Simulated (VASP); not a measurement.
A convergence study with VASP on Nb (bcc): one setting is varied, all else stays as given below, so the limit is that of these other settings. The cell's lengths are 1 % over those of the tabulated start, so it is off equilibrium.

```yaml
crystal:
  lattice:
    - [-1.66650, 1.66650, 1.66650]
    - [1.66650, -1.66650, 1.66650]
    - [1.66650, 1.66650, -1.66650]
  atoms:
    - { symbol: Nb, position: [0.00000, 0.00000, 0.00000] }
```

Calculation: PBE GGA, VASP's PBE PAW potentials (set 64) (plane waves; VASP 6.6.1). The tightest run used: 1000 eV cut-off, 17×17×17 Γ-centred mesh, first-order Methfessel-Paxton smearing of 0.10 eV, potentials Nb_sv.

The reference is ENCUT = 1000, which took about 40 core-seconds. Costs are core time on shared hosts, one run each; read them as rough ratios.

### Question
Of the settings ENCUT = 150; ENCUT = 200; ENCUT = 250; ENCUT = 300; ENCUT = 350; ENCUT = 400; ENCUT = 450; ENCUT = 500; ENCUT = 550; ENCUT = 600; ENCUT = 650; ENCUT = 700; ENCUT = 750; ENCUT = 800; ENCUT = 850; ENCUT = 1000, which is the lowest that keeps the difference from the reference in the stress, largest component (GPa) within 0.2 from there on, and what does it cost?

### Answer
ENCUT = 500; its cost over the reference is about 1/2.
```csv
setting,"difference in the stress, largest component (GPa)",cost over the reference
ENCUT = 150,376.87,about 1/10
ENCUT = 200,75.15,about 1/7
ENCUT = 250,8.57,about 1/6
ENCUT = 300,1.15,about 1/6
ENCUT = 350,0.75,about 1/4
ENCUT = 400,0.64,about 1/4
ENCUT = 450,0.34,about 1/3
ENCUT = 500,0.10,about 1/2
ENCUT = 550,0.04,about 1/2
ENCUT = 600,0.04,about 1/2
ENCUT = 650,0.03,within a factor of 2
ENCUT = 700,0.02,within a factor of 2
ENCUT = 750,0.01,within a factor of 2
ENCUT = 800,0.00,within a factor of 2
ENCUT = 850,0.00,within a factor of 2
ENCUT = 1000,0.00,reference
```

Left out are rungs that failed or repeat a setting and relaxations that didn't move; long series are thinned to 24 rows.

The compound is Nb in the bcc structure. The cell was not relaxed at this level.
